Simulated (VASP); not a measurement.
# TiCl2 (P4_2/mnm) in VASP: single point with r2SCAN+U

Aim: the single point of TiCl2 with r2SCAN+U.

All numbers are computed with VASP 6.6.1; they aren't measurements. Logs are shortened: lines on timing, memory, paths and dates and some standing lists are left out, and cuts for length are marked.

### 1 The cell of the first run

It takes space group P4_2/mnm (No. 136, tetragonal). The conventional cell has a = 5.952 Å, b = 5.952 Å, c = 3.913 Å, α = 90.00°, β = 90.00°, γ = 90.00°. Within 3.4 Å of Ti (site symmetry mmm) lie 6 Cl at 2.56 Å. Within 3.4 Å of Cl (site symmetry m2m) lie 3 Ti at 2.56 Å and 1 Cl at 3.30 Å.

### 2 Single point, r2SCAN+U, collinear spin, ferromagnetic start

POSCAR

```
TiCl2
1.0
    5.9519517400      0.0000000000      0.0000000000
    0.0000000000      5.9519517400      0.0000000000
    0.0000000000      0.0000000000      3.9125254500
Ti Cl
2 4
Direct
    0.0000000000      0.0000000000      0.0000000000
    0.5000000000      0.5000000000      0.5000000000
    0.3040000000      0.3040000000      0.0000000000
    0.6960000000      0.6960000000      0.0000000000
    0.8040000000      0.1960000000      0.5000000000
    0.1960000000      0.8040000000      0.5000000000
```

INCAR.step1

```
SYSTEM = TiCl2
  PREC = Accurate
  ENCUT = 550
  ISMEAR = -1
  SIGMA = 0.0503
  LREAL = .FALSE.
  LASPH = .TRUE.
  NELM = 200
  ISPIN = 2
  MAGMOM = 2 2 0 0 0 0
  LMAXMIX = 4
  LDAU = .TRUE.
  LDAUTYPE = 2
  LDAUL = 2 -1
  LDAUU = 3.95 0
  LDAUJ = 0 0
  NBANDS = 39
  GGA = PE
  ALGO = Normal
  EDIFF = 1E-5
  LWAVE = .TRUE.
  LCHARG = .FALSE.
  GGA_COMPAT = .FALSE.
```

INCAR.step2

```
SYSTEM = TiCl2
  PREC = Accurate
  ENCUT = 550
  EDIFF = 1E-6
  ISMEAR = -1
  SIGMA = 0.0503
  LREAL = .FALSE.
  LASPH = .TRUE.
  NELM = 200
  ALGO = Normal
  ISIF = 2
  LWAVE = .FALSE.
  LCHARG = .FALSE.
  ISPIN = 2
  MAGMOM = 2 2 0 0 0 0
  LORBIT = 11
  LMAXMIX = 4
  LDAU = .TRUE.
  LDAUTYPE = 2
  LDAUL = 2 -1
  LDAUU = 3.95 0
  LDAUJ = 0 0
  LDAUPRINT = 1
  METAGGA = R2SCAN
  LMIXTAU = .TRUE.
  NBANDS = 39
  ISTART = 1
  GGA_COMPAT = .FALSE.
```

KPOINTS

```
regular mesh
0
G
  4 4 6
  0 0 0
```

Potentials or basis: VASP PAW PBE potentials, release 64 (Ti_sv, Cl).

Run with:

```sh
$ cat potpaw_PBE.64/Ti_sv/POTCAR potpaw_PBE.64/Cl/POTCAR > POTCAR
$ cp INCAR.step1 INCAR
$ mpirun -np 1 vasp_std > vasp.out
$ cp INCAR.step2 INCAR
$ mpirun -np 1 vasp_std > vasp.out
```

OUTCAR:

```text
SYSTEM = TiCl2
   PREC = Accurate
   ENCUT = 550
   EDIFF = 1E-6
   ISMEAR = -1
   LREAL = .FALSE.
   LASPH = .TRUE.
   NELM = 200
   ISIF = 2
   ISPIN = 2
   LORBIT = 11
   METAGGA = R2SCAN
   ISTART = 1

 ion  position               nearest neighbor table
   1  0.000  0.000  0.000-   3 2.56   4 2.56   5 2.56   6 2.56   5 2.56   6 2.56
   2  0.500  0.500  0.500-   5 2.56   6 2.56   3 2.56   4 2.56   3 2.56   4 2.56
   3  0.304  0.304  0.000-   1 2.56   2 2.56   2 2.56
   4  0.696  0.696  0.000-   1 2.56   2 2.56   2 2.56
   5  0.804  0.196  0.500-   2 2.56   1 2.56   1 2.56
   6  0.196  0.804  0.500-   2 2.56   1 2.56   1 2.56

  LATTYP: Found a simple tetragonal cell.
 ALAT       =     5.9519517400
 C/A-ratio  =     0.6573516757

  Lattice vectors:

 A1 = (   5.9519517400,   0.0000000000,   0.0000000000)
 A2 = (   0.0000000000,   5.9519517400,   0.0000000000)
 A3 = (   0.0000000000,   0.0000000000,   3.9125254500)

Analysis of symmetry for initial positions (statically):
=====================================================================
 Subroutine PRICEL returns:
 Original cell was already a primitive cell.

 Routine SETGRP: Setting up the symmetry group for a
 simple tetragonal supercell.

 Subroutine GETGRP returns: Found 16 space group operations
 (whereof  8 operations were pure point group operations)
 out of a pool of 16 trial point group operations.

The static configuration has the point symmetry D_2h.
 The point group associated with its full space group is D_4h.

Analysis of symmetry for dynamics (positions and initial velocities):
=====================================================================
 Subroutine PRICEL returns:
 Original cell was already a primitive cell.

 Routine SETGRP: Setting up the symmetry group for a
 simple tetragonal supercell.

 Subroutine GETGRP returns: Found 16 space group operations
 (whereof  8 operations were pure point group operations)
 out of a pool of 16 trial point group operations.

The dynamic configuration has the point symmetry D_2h.
 The point group associated with its full space group is D_4h.

Analysis of structural, dynamic, and magnetic symmetry:
=====================================================================
 Subroutine PRICEL returns:
 Original cell was already a primitive cell.

 Routine SETGRP: Setting up the symmetry group for a
 simple tetragonal supercell.

 Subroutine GETGRP returns: Found 16 space group operations
 (whereof  8 operations were pure point group operations)
 out of a pool of 16 trial point group operations.

The overall configuration has the point symmetry D_2h.
 The point group associated with its full space group is D_4h.

 Subroutine INISYM returns: Found 16 space group operations
 (whereof  8 operations are pure point group operations),
 and found     1 'primitive' translations

----------------------------------------------------------------------------------------

                                     Primitive cell

  volume of cell :     138.6041

  direct lattice vectors                    reciprocal lattice vectors
     5.951951740  0.000000000  0.000000000     0.168012115  0.000000000  0.000000000
     0.000000000  5.951951740  0.000000000     0.000000000  0.168012115  0.000000000
     0.000000000  0.000000000  3.912525450     0.000000000  0.000000000  0.255589392

  length of vectors
     5.951951740  5.951951740  3.912525450     0.168012115  0.168012115  0.255589392
[... 156 lines left out ...]
  o =  0.0530  v =  0.0000  0.0000  0.0000  0.0000  0.0000  0.0000  0.7071  0.0000 -0.7071  0.0000      0.0000  0.0000  0.0000  0.0000  0.0000  0.0000  0.0000  0.0000  0.0000  0.0000
  o =  0.0533  v =  0.0000  0.0000  0.0000  0.0000  0.0000 -0.8135  0.0000  0.5816  0.0000 -0.0000      0.0000  0.0000  0.0000  0.0000  0.0000  0.0000  0.0000  0.0000  0.0000  0.0000
  o =  0.0638  v =  0.0000  0.7071  0.0000 -0.7071 -0.0000  0.0000  0.0000  0.0000  0.0000  0.0000      0.0000  0.0000  0.0000  0.0000  0.0000  0.0000  0.0000  0.0000  0.0000  0.0000
  o =  0.0652  v = -0.6755 -0.0000  0.7374  0.0000 -0.0000  0.0000  0.0000  0.0000  0.0000  0.0000      0.0000  0.0000  0.0000  0.0000  0.0000  0.0000  0.0000  0.0000  0.0000  0.0000
  o =  0.8479  v =  0.0000  0.7071  0.0000  0.7071 -0.0000  0.0000  0.0000  0.0000  0.0000  0.0000      0.0000  0.0000  0.0000  0.0000  0.0000  0.0000  0.0000  0.0000  0.0000  0.0000
  o =  0.8514  v = -0.7374  0.0000 -0.6755  0.0000  0.0000  0.0000  0.0000  0.0000  0.0000  0.0000      0.0000  0.0000  0.0000  0.0000  0.0000  0.0000  0.0000  0.0000  0.0000  0.0000

atom =   2  type =  1  l = 2

 onsite density matrix

spin component  1

  0.4927  0.0000 -0.3916  0.0000  0.0000
  0.0000  0.4558  0.0000 -0.3920  0.0000
 -0.3916  0.0000  0.4239  0.0000  0.0000
  0.0000 -0.3920  0.0000  0.4558  0.0000
  0.0000  0.0000  0.0000  0.0000  0.0162

spin component  2

  0.0376  0.0000  0.0218  0.0000 -0.0000
  0.0000  0.0311  0.0000  0.0219  0.0000
  0.0218  0.0000  0.0227  0.0000 -0.0000
  0.0000  0.0219  0.0000  0.0311  0.0000
 -0.0000  0.0000 -0.0000  0.0000  0.0110

 occupancies and eigenvectors

  o =  0.0071  v =  0.0000  0.0000  0.0000  0.0000  0.0000 -0.5816  0.0000  0.8135  0.0000  0.0000      0.0000  0.0000  0.0000  0.0000  0.0000  0.0000  0.0000  0.0000  0.0000  0.0000
  o =  0.0092  v =  0.0000  0.0000  0.0000  0.0000  0.0000  0.0000  0.7071  0.0000 -0.7071 -0.0000      0.0000  0.0000  0.0000  0.0000  0.0000  0.0000  0.0000  0.0000  0.0000  0.0000
  o =  0.0110  v =  0.0000  0.0000  0.0000  0.0000  0.0000 -0.0000 -0.0000  0.0000  0.0000 -1.0000      0.0000  0.0000  0.0000  0.0000  0.0000  0.0000  0.0000  0.0000  0.0000  0.0000
  o =  0.0162  v = -0.0000  0.0000 -0.0000  0.0000  1.0000  0.0000  0.0000  0.0000  0.0000  0.0000      0.0000  0.0000  0.0000  0.0000  0.0000  0.0000  0.0000  0.0000  0.0000  0.0000
  o =  0.0530  v =  0.0000  0.0000  0.0000  0.0000  0.0000  0.0000  0.7071  0.0000  0.7071 -0.0000      0.0000  0.0000  0.0000  0.0000  0.0000  0.0000  0.0000  0.0000  0.0000  0.0000
  o =  0.0533  v =  0.0000  0.0000  0.0000  0.0000  0.0000 -0.8135  0.0000 -0.5816  0.0000  0.0000      0.0000  0.0000  0.0000  0.0000  0.0000  0.0000  0.0000  0.0000  0.0000  0.0000
  o =  0.0638  v = -0.0000 -0.7071 -0.0000 -0.7071  0.0000  0.0000  0.0000  0.0000  0.0000  0.0000      0.0000  0.0000  0.0000  0.0000  0.0000  0.0000  0.0000  0.0000  0.0000  0.0000
  o =  0.0652  v = -0.6755  0.0000 -0.7374  0.0000 -0.0000  0.0000  0.0000  0.0000  0.0000  0.0000      0.0000  0.0000  0.0000  0.0000  0.0000  0.0000  0.0000  0.0000  0.0000  0.0000
  o =  0.8479  v =  0.0000 -0.7071 -0.0000  0.7071 -0.0000  0.0000  0.0000  0.0000  0.0000  0.0000      0.0000  0.0000  0.0000  0.0000  0.0000  0.0000  0.0000  0.0000  0.0000  0.0000
  o =  0.8514  v = -0.7374 -0.0000  0.6755  0.0000  0.0000  0.0000  0.0000  0.0000  0.0000  0.0000      0.0000  0.0000  0.0000  0.0000  0.0000  0.0000  0.0000  0.0000  0.0000  0.0000

 number of electron      51.9999987 magnetization       4.0000000

 Free energy of the ion-electron system (eV)
  ---------------------------------------------------
  ext. energy  EPLUGINS =         0.00000000
  ---------------------------------------------------
  free energy    TOTEN  =       -58.18688267 eV

  energy without entropy =      -58.18688267  energy(sigma->0) =      -58.18688267

 E-fermi :   4.5903     XC(G=0):  -9.4794

 val. band max:        3.4831270447   @ k =   0.0000   0.0000   0.5000
 cond. band min:       6.6837469781   @ k =   0.0000   0.0000   0.3333
 fundamental gap:      3.2006199334
 Fermi energy:         4.5902887354

 spin component 1

 k-point     1 :       0.0000    0.0000    0.0000
  band No.  band energies     occupation
      1     -55.2642      1.00000
      2     -55.2639      1.00000
      3     -30.6706      1.00000
      4     -30.6706      1.00000
      5     -30.6505      1.00000
      6     -30.6505      1.00000
[... 973 lines left out ...]
     37       9.9213      0.00000
     38       9.9213      0.00000
 Fermi energy:         4.5902887354

 spin component 2

 k-point     1 :       0.0000    0.0000    0.0000
  band No.  band energies     occupation
      1     -53.3823      1.00000
      2     -53.3818      1.00000
      3     -28.9664      1.00000
      4     -28.9664      1.00000
      5     -28.7691      1.00000
      6     -28.7691      1.00000
[... 973 lines left out ...]
     37      10.5595      0.00000
     38      10.5595      0.00000
 [bands above 38 left out]

------------------------ aborting loop because EDIFF is reached ----------------------------------------

  FORCE on cell =-STRESS in cart. coord.  units (eV):
  Direction    XX          YY          ZZ          XY          YZ          ZX
  --------------------------------------------------------------------------------------
  -------------------------------------------------------------------------------------
  Total        1.9871990      1.9871990      2.7595267     -0.0000000      0.0000000      0.0000000
  in kB       22.9707921     22.9707921     31.8984227     -0.0000000      0.0000000      0.0000000
  external PRESSURE =      25.9466690 kB  Pullay stress =       0.0000000 kB

 VOLUME and BASIS-vectors are now :
 -----------------------------------------------------------------------------
  energy-cutoff  :      550.00
  volume of cell :      138.60
      direct lattice vectors                 reciprocal lattice vectors
     5.951951740  0.000000000  0.000000000     0.168012115  0.000000000  0.000000000
     0.000000000  5.951951740  0.000000000     0.000000000  0.168012115  0.000000000
     0.000000000  0.000000000  3.912525450     0.000000000  0.000000000  0.255589392

 POSITION                                       TOTAL-FORCE (eV/Angst)
 -----------------------------------------------------------------------------------
      0.00000      0.00000      0.00000        -0.000000     -0.000000      0.000000
      2.97598      2.97598      1.95626        -0.000000     -0.000000      0.000000
      1.80939      1.80939      0.00000        -0.101303     -0.101303     -0.000000
      4.14256      4.14256      0.00000         0.101303      0.101303      0.000000
      4.78537      1.16658      1.95626        -0.101303      0.101303      0.000000
      1.16658      4.78537      1.95626         0.101303     -0.101303     -0.000000
 -----------------------------------------------------------------------------------
    total drift:                                0.000000     -0.000000     -0.000000

  FREE ENERGIE OF THE ION-ELECTRON SYSTEM (eV)
  ---------------------------------------------------
  free  energy   TOTEN  =       -58.1868826677 eV

  energy  without entropy=      -58.1868826676  energy(sigma->0) =      -58.18688267

 total charge

# of ion       s       p       d       tot
------------------------------------------
    1        2.097   6.048   1.962  10.107
    2        2.097   6.048   1.962  10.107
    3        1.597   3.633   0.000   5.230
    4        1.597   3.633   0.000   5.230
    5        1.597   3.633   0.000   5.230
    6        1.597   3.633   0.000   5.230
--------------------------------------------------
tot         10.584  26.626   3.924  41.133

 magnetization (x)

# of ion       s       p       d       tot
------------------------------------------
    1        0.018   0.012   1.701   1.731
    2        0.018   0.012   1.701   1.731
    3       -0.000  -0.010   0.000  -0.010
    4       -0.000  -0.010   0.000  -0.010
    5       -0.000  -0.010   0.000  -0.010
    6       -0.000  -0.010   0.000  -0.010
--------------------------------------------------
tot          0.034  -0.016   3.402   3.420
```

Wall time 14 min (1 thread of Intel Xeon 6975P-C, shared host); peak memory 0.46 GiB.

What came out:

| Property | Result |
| --- | --- |
| Free energy | -58.1869 eV |
| Pressure | 2.6 GPa |
| Largest force | 0.143 eV/Å |
| Band gap on the k mesh | 3.20 eV, indirect (least direct gap 3.28 eV) |
| Net moment | 4.00 μB per cell |
| Site moments | Ti +1.73; Cl -0.01 μB |
| Valence electrons inside the program's atomic spheres | Ti 10.11; Cl 5.23 |

Forces in eV/Å, atoms in the order of the input:
```
Ti   0.000  0.000  0.000
Ti   0.000  0.000  0.000
Cl  -0.101 -0.101  0.000
Cl   0.101  0.101  0.000
Cl  -0.101  0.101  0.000
Cl   0.101 -0.101  0.000
```

Stress tensor (GPa, compression positive):
```
2.30 0.00 0.00
0.00 2.30 0.00
0.00 0.00 3.19
```

Eigenvalues of the final occupation matrices:
```
    site  spin  trace               eigenvalues
site 1 d     1   1.84  0.02 0.06 0.07 0.85 0.85
site 1 d     2   0.13  0.01 0.01 0.01 0.05 0.05
site 2 d     1   1.84  0.02 0.06 0.07 0.85 0.85
site 2 d     2   0.13  0.01 0.01 0.01 0.05 0.05
```

Caveat: the PAW data sets were made with another functional, which shifts forces and pressure a little.
